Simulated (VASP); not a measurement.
Calculation: PBE GGA, VASP's PBE PAW potentials (set 64) (plane waves; VASP 6.6.1).

VASP input:

### INCAR
```
SYSTEM = SnO2(110) slab
PREC = Normal
ENCUT = 450
EDIFF = 1E-6
NELM = 100
ALGO = Normal
LREAL = Auto
LASPH = .TRUE.
ISMEAR = 0
SIGMA = 0.05
GGA = PE
LMAXMIX = 4
LWAVE = .FALSE.
LCHARG = .FALSE.
NELMIN = 4
LDIPOL = .TRUE.
IDIPOL = 3
DIPOL = 0.5 0.5 0.5
LVHAR = .TRUE.
LORBIT = 11
```

File KPOINTS:
```
Automatic mesh
0
Gamma
6 3 1
0 0 0
```

POSCAR:
```
SnO2(110) slab
1
    3.2414284937     0.0000000000     0.0000000000
    0.0000000000     6.8330202601     0.0000000000
    0.0000000000     0.0000000000    25.5396416805
O Sn
12 6
Direct
  0.0000000000   0.5000000000   0.3139421560
  0.0000000000   1.0000000000   0.4482720997
  0.5000000000   0.8150487968   0.3587606187
  0.5000000000   0.1849512032   0.3587606187
  0.0000000000   0.5000000000   0.4180994620
  0.0000000000   0.5000000000   0.5819005380
  0.5000000000   0.3017977194   0.5000000000
  0.5000000000   0.6982022806   0.5000000000
  0.0000000000   1.0000000000   0.5517279003
  0.5000000000   0.8150487968   0.6412393813
  0.5000000000   0.1849512032   0.6412393813
  0.0000000000   0.5000000000   0.6860578440
  0.0000000000   1.0000000000   0.3689763016
  0.5000000000   0.5000000000   0.3605857799
  0.0000000000   0.5000000000   0.5000000000
  0.5000000000   1.0000000000   0.5000000000
  0.0000000000   1.0000000000   0.6310236984
  0.5000000000   0.5000000000   0.6394142201
```

POTCAR, in this order: O Sn_d (PBE.64 set). Program: vasp_std. Read from the step before: WAVECAR.

What VASP printed:

File OUTCAR:
```
 ion  position               nearest neighbor table
   1  0.000  0.500  0.314-  14 2.01  14 2.01
   2  0.000  0.000  0.448-  13 2.03  16 2.09  16 2.09
   3  0.500  0.815  0.359-  13 2.07  13 2.07  14 2.15
   4  0.500  0.185  0.359-  13 2.07  13 2.07  14 2.15
   5  0.000  0.500  0.418-  15 2.09  14 2.19  14 2.19
   6  0.000  0.500  0.582-  15 2.09  18 2.19  18 2.19
   7  0.500  0.302  0.500-  16 2.06  15 2.11  15 2.11
   8  0.500  0.698  0.500-  16 2.06  15 2.11  15 2.11
   9  0.000  0.000  0.552-  17 2.03  16 2.09  16 2.09
  10  0.500  0.815  0.641-  17 2.07  17 2.07  18 2.15
  11  0.500  0.185  0.641-  17 2.07  17 2.07  18 2.15
  12  0.000  0.500  0.686-  18 2.01  18 2.01
  13  0.000  0.000  0.369-   2 2.03   3 2.07   4 2.07   3 2.07   4 2.07  16 3.72  16 3.72
  14  0.500  0.500  0.361-   1 2.01   1 2.01   4 2.15   3 2.15   5 2.19   5 2.19
  15  0.000  0.500  0.500-   5 2.09   6 2.09   7 2.11   8 2.11   7 2.11   8 2.11
  16  0.500  0.000  0.500-   7 2.06   8 2.06   2 2.09   9 2.09   2 2.09   9 2.09  13 3.72  17 3.72
                            13 3.72  17 3.72
  17  0.000  0.000  0.631-   9 2.03  10 2.07  11 2.07  10 2.07  11 2.07  16 3.72  16 3.72
  18  0.500  0.500  0.639-  12 2.01  12 2.01  10 2.15  11 2.15   6 2.19   6 2.19
  LATTYP: Found a simple orthorhombic cell.
 ALAT       =     3.2414284937
 B/A-ratio  =     2.1080274556
 C/A-ratio  =     7.8791316021
 Subroutine PRICEL returns:
 Original cell was already a primitive cell.
 Subroutine GETGRP returns: Found  8 space group operations
The static configuration has the point symmetry D_2h.
The dynamic configuration has the point symmetry D_2h.
 Subroutine INISYM returns: Found  8 space group operations
 Subroutine IBZKPT returns following result:
 Found      8 irreducible k-points:

 Following reciprocal coordinates:
            Coordinates               Weight
  0.000000  0.000000  0.000000      1.000000
  0.166667  0.000000  0.000000      2.000000
  0.333333  0.000000  0.000000      2.000000
  0.500000  0.000000  0.000000      1.000000
  0.000000  0.333333  0.000000      2.000000
...
```

**OSZICAR**
```
       N       E                     dE             d eps       ncg     rms          rms(c)
DAV:   1    -0.109146867840E+03   -0.10915E+03   -0.61557E-05  2046   0.691E-02    0.110E-02
DAV:   2    -0.109146861073E+03    0.67671E-05   -0.34877E-05  2048   0.419E-02    0.613E-03
DAV:   3    -0.109146859961E+03    0.11126E-05   -0.46229E-06  1593   0.125E-02    0.330E-03
DAV:   4    -0.109146859022E+03    0.93842E-06   -0.15171E-06  1187   0.854E-03
   1 F= -.10914686E+03 E0= -.10914686E+03  d E =-.219512E-19
```

### OUTCAR
```
------------------------ aborting loop because EDIFF is reached ----------------------------------------
  FORCE on cell =-STRESS in cart. coord.  units (eV):
  Direction    XX          YY          ZZ          XY          YZ          ZX
  --------------------------------------------------------------------------------------
  Total       -7.6840806      2.5135255     -2.0105961      0.0000000      0.0000000      0.0000000
  in kB      -21.7639912      7.1191792     -5.6947079      0.0000000      0.0000000      0.0000000
  external PRESSURE =      -6.7798400 kB  Pullay stress =       0.0000000 kB
  volume of cell :      565.67
      direct lattice vectors                 reciprocal lattice vectors
     3.241428494  0.000000000  0.000000000     0.308505957  0.000000000  0.000000000
     0.000000000  6.833020260  0.000000000     0.000000000  0.146348168  0.000000000
     0.000000000  0.000000000 25.539641681     0.000000000  0.000000000  0.039154817
 POSITION                                       TOTAL-FORCE (eV/Angst)
 -----------------------------------------------------------------------------------
      0.00000      3.41651      8.01797        -0.000000      0.000000     -0.016655
      0.00000      0.00000     11.44871        -0.000000      0.000000     -0.018694
      1.62071      5.56924      9.16262        -0.000000     -0.005761     -0.008379
      1.62071      1.26378      9.16262         0.000000      0.005761     -0.008379
      0.00000      3.41651     10.67811        -0.000000      0.000000     -0.003727
      0.00000      3.41651     14.86153        -0.000000      0.000000      0.003727
      1.62071      2.06219     12.76982        -0.000000      0.008203     -0.000000
      1.62071      4.77083     12.76982         0.000000     -0.008203      0.000000
      0.00000      0.00000     14.09093        -0.000000      0.000000      0.018694
      1.62071      5.56924     16.37702        -0.000000     -0.005761      0.008379
      1.62071      1.26378     16.37702        -0.000000      0.005761      0.008379
      0.00000      3.41651     17.52167        -0.000000      0.000000      0.016655
      0.00000      0.00000      9.42352        -0.000000      0.000000      0.027285
      1.62071      3.41651      9.20923        -0.000000      0.000000      0.003932
      0.00000      3.41651     12.76982        -0.000000      0.000000      0.000000
      1.62071      0.00000     12.76982        -0.000000      0.000000      0.000000
      0.00000      0.00000     16.11612        -0.000000      0.000000     -0.027285
      1.62071      3.41651     16.33041        -0.000000      0.000000     -0.003932
 -----------------------------------------------------------------------------------
    total drift:                                0.000000      0.000000      0.000000
  FREE ENERGIE OF THE ION-ELECTRON SYSTEM (eV)
  ---------------------------------------------------
  free  energy   TOTEN  =      -109.1468590223 eV

  energy  without entropy=     -109.1468590223  energy(sigma->0) =     -109.14685902

 total charge

# of ion       s       p       d       tot
------------------------------------------
    1        1.587   3.401   0.000   4.988
    2        1.570   3.504   0.000   5.074
    3        1.582   3.447   0.000   5.028
    4        1.582   3.447   0.000   5.028
    5        1.575   3.431   0.000   5.006
    6        1.575   3.431   0.000   5.006
    7        1.570   3.481   0.000   5.051
    8        1.570   3.481   0.000   5.051
    9        1.570   3.504   0.000   5.074
   10        1.582   3.447   0.000   5.028
   11        1.582   3.447   0.000   5.028
   12        1.587   3.401   0.000   4.988
   13        0.931   1.024  10.280  12.235
   14        0.917   1.015  10.298  12.230
   15        0.893   1.003  10.308  12.204
   16        0.882   1.040  10.342  12.264
   17        0.931   1.024  10.280  12.235
   18        0.917   1.015  10.298  12.230
--------------------------------------------------
tot         24.403  47.541  61.805 133.749
```
(Selected blocks of OUTCAR.)

File OUTCAR:
```
 val. band max:       -1.9527379241   @ k =   0.1667   0.0000   0.0000

 cond. band min:      -1.2571457337   @ k =   0.0000   0.0000   0.0000


 Fermi energy:        -1.6381205778

 k-point     1 :       0.0000    0.0000    0.0000
  band No.  band energies     occupation
      1     -23.8269      2.00000
      2     -23.7627      2.00000
      3     -23.4112      2.00000
      4     -23.1064      2.00000
      5     -23.0957      2.00000
      6     -23.0953      2.00000
      7     -23.0907      2.00000
      8     -23.0724      2.00000
      9     -23.0724      2.00000
     10     -22.9903      2.00000
     11     -22.9828      2.00000
     12     -22.9137      2.00000
     13     -22.8369      2.00000
     14     -22.6865      2.00000
     15     -22.6600      2.00000
     16     -22.5993      2.00000
     17     -22.3606      2.00000
     18     -22.3564      2.00000
     19     -22.2588      2.00000
     20     -22.2461      2.00000
     21     -22.0967      2.00000
     22     -22.0458      2.00000
     23     -21.7872      2.00000
     24     -21.7867      2.00000
     25     -21.7284      2.00000
     26     -21.7281      2.00000
     27     -21.7233      2.00000
     28     -21.7222      2.00000
     29     -21.6138      2.00000
     30     -21.6138      2.00000
     31     -20.9907      2.00000
     32     -20.5804      2.00000
     33     -19.8111      2.00000
     34     -19.5720      2.00000
     35     -19.5697      2.00000
     36     -19.3613      2.00000
     37     -19.2911      2.00000
     38     -19.2271      2.00000
     39     -18.5641      2.00000
     40     -17.7600      2.00000
     41     -17.6601      2.00000
     42     -17.6161      2.00000
     43     -10.1506      2.00000
     44      -8.9121      2.00000
     45      -8.1695      2.00000
     46      -7.8108      2.00000
     47      -7.0849      2.00000
     48      -6.4108      2.00000
     49      -6.2360      2.00000
     50      -5.9166      2.00000
     51      -5.8610      2.00000
...
```

At this cut-off the stress carries a Pulay error, which pulls relaxed volumes low. Unless said otherwise, spin-orbit coupling is left out, though it shifts the bands of the heavy elements here.

The cell is a thin slab with vacuum, built from SnO2 (rutile): (110) face.
